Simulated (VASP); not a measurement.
Computed with PBE GGA, VASP's PBE PAW potentials (set 64) (plane waves; VASP 6.6.1).

The input files of a VASP run:

File POSCAR:
```
MoSe2
1.0
  1.6609603950  -2.8768682269   0.0000000000
  1.6609603950   2.8768682269   0.0000000000
  0.0000000000   0.0000000000  14.5549552284
Mo Se
2 4
Cart
  1.6609603950   0.9589579935   3.6387388071
  1.6609603950  -0.9589579935  10.9162164213
  1.6609603950   0.9589579935  12.5870190114
  1.6609603950  -0.9589579935   5.3095413972
  1.6609603950  -0.9589579935   1.9679362170
  1.6609603950   0.9589579935   9.2454138312
```

**INCAR**
```
ALGO = Normal
EDIFF = 1E-6
EDIFFG = -0.02
ENCUT = 500
GGA = PE
IBRION = 2
ISIF = 3
ISMEAR = 0
LASPH = .TRUE.
LCHARG = .FALSE.
LMAXMIX = 4
LREAL = .FALSE.
LWAVE = .FALSE.
NELM = 100
NSW = 40
PREC = Accurate
SIGMA = 0.05
SYSTEM = MoSe2
```

File KPOINTS:
```
Automatic
0
Gamma
8 8 2
```

POTCAR, in this order: Mo_sv Se (PBE.64 set). Program: vasp_std.

Task: What will the output report for the number of irreducible k-points (NKPTS), largest plane-wave count, number of space-group operations, FFT grid (NGX, NGY, NGZ)?

Result: 
```
Quantity                                        Value
--------------------------------------  -------------
number of irreducible k-points (NKPTS)             20
largest plane-wave count                         3572
number of space-group operations                   24
FFT grid (NGX, NGY, NGZ)                24 × 24 × 108
```

The compound is MoSe2 in the 2H layered structure. It was relaxed first, which changed the volume by +15 %.
